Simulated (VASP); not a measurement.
Computed with PBE GGA, VASP's PBE PAW potentials (set 64) (plane waves; VASP).

Input for VASP

**INCAR**
```
LHYPERFINE  =  T
ISMEAR  =  0
EDIFF  =  1E-6   ! SCF stop (eV)
LWAVE  =  T
PREC  =  Normal
NELM  =  100   ! most electronic steps
MAGMOM  =  64*0.0156
LASPH  =  T   ! aspherical one-centre terms
NELECT  =  255.0
SYSTEM  =  PSi63
ISPIN  =  2
NELMIN  =  4
SIGMA  =  0.05   ! width (eV)
ALGO  =  Fast   ! Davidson, then RMM-DIIS
GGA  =  PE   ! PBE
LREAL  =  Auto   ! projection in real space or not
ISYM  =  0
ENCUT  =  400
LCHARG  =  F
LORBIT  =  11
NUPDOWN  =  1
```

POSCAR:
```
PSi63
1
   10.9370747000     0.0000000000     0.0000000000
    0.0000000000    10.9370747000     0.0000000000
    0.0000000000     0.0000000000    10.9370747000
Si P
63 1
Direct
  0.4999718677   0.9999873835   0.9996492764
  0.6254321056   0.1249901954   0.1253391698
  0.7501985584   0.2499057017   0.0002133890
  0.8745283236   0.3744520447   0.1254199669
  0.7500279860   0.9999499656   0.2499250046
  0.8741991170   0.1252477346   0.3745701435
  0.9999954697   0.0002869254   0.0000167073
  0.1249072497   0.1247934101   0.1249089281
  0.2497117638   0.2498457759   0.9996256550
  0.3747883860   0.3745533627   0.1239594506
  0.5000014811   0.5003536098   0.9998922577
  0.6250845637   0.6248996420   0.1245389342
  0.7500645615   0.7501959300   0.0000640989
  0.8751076298   0.8749665294   0.1248895081
  0.2496129435   0.9996081838   0.2496349802
  0.3746610495   0.1237009082   0.3746620653
  0.4981908375   0.2499542862   0.2499385147
  0.6241903910   0.3748527537   0.3751210519
  0.7494834151   0.5012525629   0.2503307179
  0.8754579338   0.6247491642   0.3747556016
  0.5000056491   0.9999217391   0.5000256351
  0.6253402809   0.1238770768   0.6252199370
  0.7495456577   0.2503730948   0.5014908888
  0.8757713368   0.3745422432   0.6250253991
  0.7503395446   0.9996540547   0.7502931509
  0.8751118961   0.1247957770   0.8750964574
  0.9997492723   0.4999945601   0.9995956717
  0.1252225421   0.6252192367   0.1250420024
  0.2499223977   0.7500897185   0.9997625971
  0.3745914109   0.8742077687   0.1251201435
  0.9996163694   0.2497831729   0.2498188794
  0.1240173819   0.3744891000   0.3748657535
  0.2497487170   0.4982305694   0.2498477537
  0.3748168683   0.6242837724   0.3749279810
  0.5012292915   0.7496952237   0.2502701668
  0.6249976976   0.8751971789   0.3748927754
  0.9997442933   0.0002253987   0.4999593632
  0.1255665773   0.1250692924   0.6254203566
  0.2501312638   0.2500602142   0.4982728179
  0.3755980175   0.3748457657   0.6241852945
  0.6245301919   0.6239316611   0.6241526024
  0.7495733061   0.7495263650   0.4984734513
  0.8746640802   0.8740399345   0.6253211347
  0.2499706963   0.9999120618   0.7500733416
  0.3745743592   0.1252286859   0.8742848302
  0.5016824775   0.2502473586   0.7496465904
  0.6251691581   0.3746420697   0.8757496822
  0.7496010084   0.4983963325   0.7494586159
  0.8742376877   0.6252587179   0.8743144340
  0.9998918450   0.7501089115   0.2497879798
  0.1250922977   0.8742801630   0.3745888059
  0.9999433116   0.5002872796   0.5000369558
  0.1245602202   0.6247207290   0.6252063874
  0.2501285281   0.7497096101   0.5014033036
  0.3749746140   0.8751502497   0.6250257597
  0.0002185157   0.2498534982   0.7501329980
  0.1254964632   0.3744860868   0.8743123970
  0.2506251187   0.5011422421   0.7493802837
  0.3749366599   0.6248018351   0.8752301816
  0.4987053477   0.7493421561   0.7492974691
  0.6253295298   0.8739785395   0.8744545302
  0.0000910171   0.7500969038   0.7501691109
  0.1249233109   0.8749536268   0.8751214101
  0.4996541550   0.4998259539   0.4994042978
```

KPOINTS:
```
Automatic mesh
0
Gamma
1 1 1
0 0 0
```

POTCAR, in this order: Si P (PBE.64 set). Program: vasp_gam. Read from the step before: WAVECAR.

What VASP printed:

File OUTCAR:
```
 ion  position               nearest neighbor table
   1  0.500  1.000  1.000-  45 2.37   2 2.38  61 2.38  30 2.38
   2  0.625  0.125  0.125-   5 2.36   3 2.37   1 2.38  17 2.38
   3  0.750  0.250  0.000-   4 2.36  47 2.36   2 2.37  26 2.37
   4  0.875  0.374  0.125-   3 2.36  31 2.36  27 2.38  19 2.38
   5  0.750  1.000  0.250-   6 2.36   2 2.36  36 2.37  14 2.37
   6  0.874  0.125  0.375-   5 2.36  31 2.37  37 2.37  23 2.38
   7  1.000  0.000  0.000-   8 2.36  26 2.36  14 2.37  63 2.37
   8  0.125  0.125  0.125-   7 2.36  15 2.37   9 2.37  31 2.37
   9  0.250  0.250  1.000-  10 2.36  57 2.36  45 2.37   8 2.37
  10  0.375  0.375  0.124-  17 2.36   9 2.36  33 2.37  11 2.37
  11  0.500  0.500  1.000-  59 2.36  12 2.36  47 2.37  10 2.37
  12  0.625  0.625  0.125-  19 2.36  11 2.36  35 2.36  13 2.37
  13  0.750  0.750  0.000-  61 2.36  14 2.37  12 2.37  49 2.37
  14  0.875  0.875  0.125-  50 2.37  13 2.37   7 2.37   5 2.37
  15  0.250  1.000  0.250-  16 2.36   8 2.37  51 2.37  30 2.37
  16  0.375  0.124  0.375-  15 2.36  21 2.36  39 2.36  17 2.36
  17  0.498  0.250  0.250-  10 2.36  16 2.36  18 2.37   2 2.38
  18  0.624  0.375  0.375-  64 2.36  17 2.37  23 2.38  19 2.38
  19  0.749  0.501  0.250-  12 2.36  20 2.36  18 2.38   4 2.38
  20  0.875  0.625  0.375-  19 2.36  52 2.36  42 2.36  50 2.37
  21  0.500  1.000  0.500-  22 2.36  16 2.36  55 2.37  36 2.37
  22  0.625  0.124  0.625-  25 2.36  23 2.36  46 2.36  21 2.36
  23  0.750  0.250  0.501-  24 2.36  22 2.36  18 2.38   6 2.38
  24  0.876  0.375  0.625-  23 2.36  56 2.36  48 2.36  52 2.37
  25  0.750  1.000  0.750-  22 2.36  26 2.37  61 2.37  43 2.37
  26  0.875  0.125  0.875-   7 2.36  25 2.37  56 2.37   3 2.37
  27  1.000  0.500  1.000-  49 2.37  28 2.38  57 2.38   4 2.38
  28  0.125  0.625  0.125-  29 2.37  50 2.37  27 2.38  33 2.38
  29  0.250  0.750  1.000-  30 2.36  63 2.36  59 2.37  28 2.37
  30  0.375  0.874  0.125-  29 2.36  15 2.37  35 2.38   1 2.38
  31  1.000  0.250  0.250-  32 2.36   4 2.36   6 2.37   8 2.37
  32  0.124  0.374  0.375-  39 2.36  31 2.36  33 2.36  52 2.37
  33  0.250  0.498  0.250-  32 2.36  10 2.37  34 2.38  28 2.38
  34  0.375  0.624  0.375-  64 2.36  33 2.38  35 2.38  54 2.38
  35  0.501  0.750  0.250-  36 2.36  12 2.36  30 2.38  34 2.38
  36  0.625  0.875  0.375-  42 2.36  35 2.36   5 2.37  21 2.37
  37  1.000  0.000  0.500-   6 2.37  38 2.38  43 2.38  51 2.38
  38  0.126  0.125  0.625-  44 2.36  56 2.37  37 2.38  39 2.38
  39  0.250  0.250  0.498-  32 2.36  16 2.36  40 2.38  38 2.38
  40  0.376  0.375  0.624-  64 2.36  46 2.38  39 2.38  58 2.38
  41  0.625  0.624  0.624-  64 2.36  48 2.37  42 2.38  60 2.38
  42  0.750  0.750  0.498-  36 2.36  20 2.36  41 2.38  43 2.38
  43  0.875  0.874  0.625-  62 2.36  25 2.37  42 2.38  37 2.38
  44  0.250  1.000  0.750-  45 2.36  38 2.36  55 2.37  63 2.37
  45  0.375  0.125  0.874-  44 2.36   9 2.37   1 2.37  46 2.38
  46  0.502  0.250  0.750-  47 2.36  22 2.36  40 2.38  45 2.38
  47  0.625  0.375  0.876-  46 2.36   3 2.36  48 2.36  11 2.37
  48  0.750  0.498  0.749-  24 2.36  47 2.36  41 2.37  49 2.38
  49  0.874  0.625  0.874-  62 2.37  13 2.37  27 2.37  48 2.38
  50  1.000  0.750  0.250-  51 2.36  14 2.37  20 2.37  28 2.37
  51  0.125  0.874  0.375-  50 2.36  15 2.37  54 2.38  37 2.38
  52  1.000  0.500  0.500-  53 2.36  20 2.36  24 2.37  32 2.37
  53  0.125  0.625  0.625-  58 2.36  52 2.36  54 2.36  62 2.37
  54  0.250  0.750  0.501-  55 2.36  53 2.36  51 2.38  34 2.38
  55  0.375  0.875  0.625-  60 2.36  54 2.36  21 2.37  44 2.37
  56  0.000  0.250  0.750-  57 2.36  24 2.36  38 2.37  26 2.37
  57  0.125  0.374  0.874-  56 2.36   9 2.36  27 2.38  58 2.38
  58  0.251  0.501  0.749-  53 2.36  59 2.36  40 2.38  57 2.38
  59  0.375  0.625  0.875-  58 2.36  11 2.36  60 2.36  29 2.37
  60  0.499  0.749  0.749-  55 2.36  59 2.36  41 2.38  61 2.38
  61  0.625  0.874  0.874-  13 2.36  25 2.37  60 2.38   1 2.38
  62  0.000  0.750  0.750-  43 2.36  63 2.37  53 2.37  49 2.37
  63  0.125  0.875  0.875-  29 2.36  62 2.37  44 2.37   7 2.37
  64  0.500  0.500  0.499-  41 2.36  34 2.36  18 2.36  40 2.36
 Subroutine IBZKPT returns following result:
 Found      1 irreducible k-points:

 Following reciprocal coordinates:
            Coordinates               Weight
  0.000000  0.000000  0.000000      1.000000
   k-points           NKPTS =      1   k-points in BZ     NKDIM =      1   number of bands    NBANDS=    160
   number of dos      NEDOS =    301   number of ions     NIONS =     64
   total plane-waves  NPLWV = 157464
   dimension x,y,z NGX =    54 NGY =   54 NGZ =   54
...
```

File OSZICAR:
```
       N       E                     dE             d eps       ncg     rms          rms(c)
DAV:   1    -0.352273391523E+03   -0.35227E+03   -0.13562E-05   848   0.889E-03    0.344E-03
RMM:   2    -0.352273391369E+03    0.15445E-06   -0.18670E-06   406   0.272E-03    0.137E-03
RMM:   3    -0.352273391323E+03    0.45933E-07   -0.75798E-07   439   0.144E-03    0.804E-04
RMM:   4    -0.352273391341E+03   -0.18128E-07   -0.24483E-07   326   0.810E-04
   1 F= -.35227339E+03 E0= -.35225505E+03  d E =-.366809E-01  mag=     1.0000
```

### OUTCAR
```
------------------------ aborting loop because EDIFF is reached ----------------------------------------
  FORCE on cell =-STRESS in cart. coord.  units (eV):
  Direction    XX          YY          ZZ          XY          YZ          ZX
  --------------------------------------------------------------------------------------
  Total      -14.9321057    -14.8441020    -14.9445070      0.0148865     -0.0809534      1.1103036
  in kB      -18.2863952    -18.1786228    -18.3015823      0.0182306     -0.0991385      1.3597179
  external PRESSURE =     -18.2555334 kB  Pullay stress =       0.0000000 kB
  volume of cell :     1308.29
      direct lattice vectors                 reciprocal lattice vectors
    10.937074700  0.000000000  0.000000000     0.091432127  0.000000000  0.000000000
     0.000000000 10.937074700  0.000000000     0.000000000  0.091432127  0.000000000
     0.000000000  0.000000000 10.937074700     0.000000000  0.000000000  0.091432127
 POSITION                                       TOTAL-FORCE (eV/Angst)
 -----------------------------------------------------------------------------------
      5.46823     10.93694     10.93324         0.000024     -0.000045      0.001662
      6.84040      1.36703      1.37084        -0.007967      0.001570      0.001197
      8.20498      2.73324      0.00233        -0.006852     -0.005237     -0.008111
      9.56478      4.09541      1.37173        -0.000293     -0.003793     -0.000963
      8.20311     10.93653      2.73345        -0.002495      0.004069     -0.008159
      9.56118      1.36984      4.09670         0.002823      0.002953      0.003870
     10.93703      0.00314      0.00018        -0.000255     -0.001949      0.000822
      1.36612      1.36487      1.36614         0.002225     -0.003926      0.003256
      2.73112      2.73258     10.93298         0.003891      0.000982      0.009128
      4.09909      4.09652      1.35575        -0.000850      0.003566      0.009759
      5.46855      5.47240     10.93590        -0.002045     -0.012062      0.002816
      6.83660      6.83457      1.36209         0.002983     -0.002301     -0.007672
      8.20351      8.20495      0.00070         0.004918     -0.000348     -0.007072
      9.57112      9.56957      1.36593        -0.000777     -0.005808     -0.001771
      2.73004     10.93279      2.73028         0.005323      0.008417      0.002723
      4.09770      1.35293      4.09771         0.004065      0.004592      0.000202
      5.44875      2.73377      2.73360        -0.001373      0.003274      0.004533
      6.82682      4.09979      4.10273         0.009312     -0.003866      0.001151
      8.19716      5.48224      2.73789         0.003480      0.003134     -0.002265
      9.57495      6.83293      4.09873         0.002819     -0.001481     -0.001260
      5.46860     10.93622      5.46882        -0.001855      0.011595     -0.002777
      6.83939      1.35485      6.83808        -0.004617      0.000453     -0.000626
      8.19784      2.73835      5.48484        -0.006090      0.000760     -0.000617
      9.57838      4.09640      6.83595        -0.000255      0.001527      0.001454
      8.20652     10.93329      8.20601        -0.004759      0.006547     -0.006251
      9.57116      1.36490      9.57100        -0.004012     -0.006294     -0.006506
     10.93433      5.46848     10.93265         0.002354      0.007060      0.003087
      1.36957      6.83807      1.36759        -0.001676     -0.012977      0.006484
      2.73342      8.20379     10.93448        -0.009582      0.001409      0.011081
      4.09693      9.56128      1.36845         0.001165     -0.000302      0.012207
     10.93288      2.73190      2.73229         0.012201      0.004419     -0.000410
      1.35639      4.09582      4.09993         0.006200      0.002536     -0.001524
      2.73152      5.44918      2.73260         0.014945      0.003913      0.006152
      4.09940      6.82784      4.10062         0.003195     -0.007262      0.002201
      5.48198      8.19947      2.73722         0.001730     -0.000858     -0.001889
      6.83565      9.57210      4.10023         0.000589     -0.003926      0.000488
     10.93428      0.00247      5.46809         0.002256     -0.007258      0.000718
      1.37333      1.36789      6.84027        -0.005515     -0.000004     -0.006970
      2.73570      2.73493      5.44965         0.004645      0.002641     -0.001399
      4.10794      4.09972      6.82676        -0.007656     -0.004739      0.003213
      6.83053      6.82399      6.82640        -0.003401     -0.001581     -0.002034
      8.19814      8.19763      5.45184         0.006269      0.003717     -0.001028
      9.56627      9.55944      6.83918        -0.008451      0.005485      0.001201
      2.73395     10.93611      8.20361        -0.007349      0.006438     -0.001860
      4.09675      1.36964      9.56212         0.004009      0.001154      0.000179
      5.48694      2.73697      8.19894         0.000845      0.002789     -0.002553
      6.83752      4.09749      9.57814        -0.000757     -0.000760     -0.003705
      8.19844      5.45100      8.19688         0.000684     -0.007945      0.004648
      9.56160      6.83850      9.56244         0.007315     -0.005847     -0.000123
     10.93589      8.20400      2.73195         0.007540     -0.000420     -0.007944
      1.36814      9.56207      4.09691         0.014030     -0.004555      0.001177
     10.93645      5.47168      5.46894         0.000038     -0.009072     -0.005736
      1.36232      6.83262      6.83793        -0.004646      0.003187     -0.000607
      2.73567      8.19963      5.48389        -0.000354     -0.001644     -0.006963
      4.10113      9.57158      6.83595        -0.002805     -0.003081     -0.002321
      0.00239      2.73267      8.20426        -0.007427     -0.004136     -0.005924
      1.37256      4.09578      9.56242         0.000903     -0.004072     -0.000994
      2.74111      5.48103      8.19603        -0.011818      0.008879      0.006489
      4.10071      6.83350      9.57246        -0.002157     -0.000326      0.002931
      5.45438      8.19561      8.19512        -0.006469      0.011187      0.007021
      6.83928      9.55877      9.56397         0.003788      0.006093     -0.007890
      0.00100      8.20387      8.20466        -0.011135      0.004201      0.002244
      1.36630      9.56943      9.57127        -0.003272     -0.004893     -0.002702
      5.46475      5.46663      5.46202         0.002399      0.004218      0.004530
 -----------------------------------------------------------------------------------
    total drift:                               -0.019517      0.054788     -0.033418
  FREE ENERGIE OF THE ION-ELECTRON SYSTEM (eV)
  ---------------------------------------------------
  free  energy   TOTEN  =      -352.2733913411 eV

  energy  without entropy=     -352.2367103999  energy(sigma->0) =     -352.25505087

 total charge

# of ion       s       p       d       tot
------------------------------------------
    1        0.737   0.931   0.000   1.667
    2        0.737   0.935   0.000   1.672
    3        0.737   0.940   0.000   1.677
    4        0.737   0.935   0.000   1.672
    5        0.737   0.940   0.000   1.677
    6        0.737   0.935   0.000   1.672
    7        0.737   0.939   0.000   1.677
    8        0.737   0.939   0.000   1.676
    9        0.737   0.940   0.000   1.677
   10        0.737   0.940   0.000   1.678
   11        0.737   0.940   0.000   1.677
   12        0.737   0.941   0.000   1.678
   13        0.737   0.940   0.000   1.677
   14        0.737   0.939   0.000   1.676
   15        0.737   0.939   0.000   1.677
   16        0.737   0.941   0.000   1.678
   17        0.738   0.937   0.000   1.674
   18        0.743   0.898   0.000   1.641
   19        0.737   0.938   0.000   1.675
   20        0.737   0.941   0.000   1.678
...
```
(Selected blocks of OUTCAR.)

The cell is charged, with a uniform compensating background; the total energy and pressure carry no correction for this.  The supercell is sampled at Γ alone, which is coarse: total energies, pressure and levels can be off, energies of defects by several tenths of an eV.

The cell is a supercell with a defect, built from Si (diamond): P_Si, charge +2. Phosphorus gives up only its one donor electron; the second electron is taken from silicon's valence band, and its hole is spread over the whole cell. This is P⁺ with a free hole, not a bound +2 state of the donor.
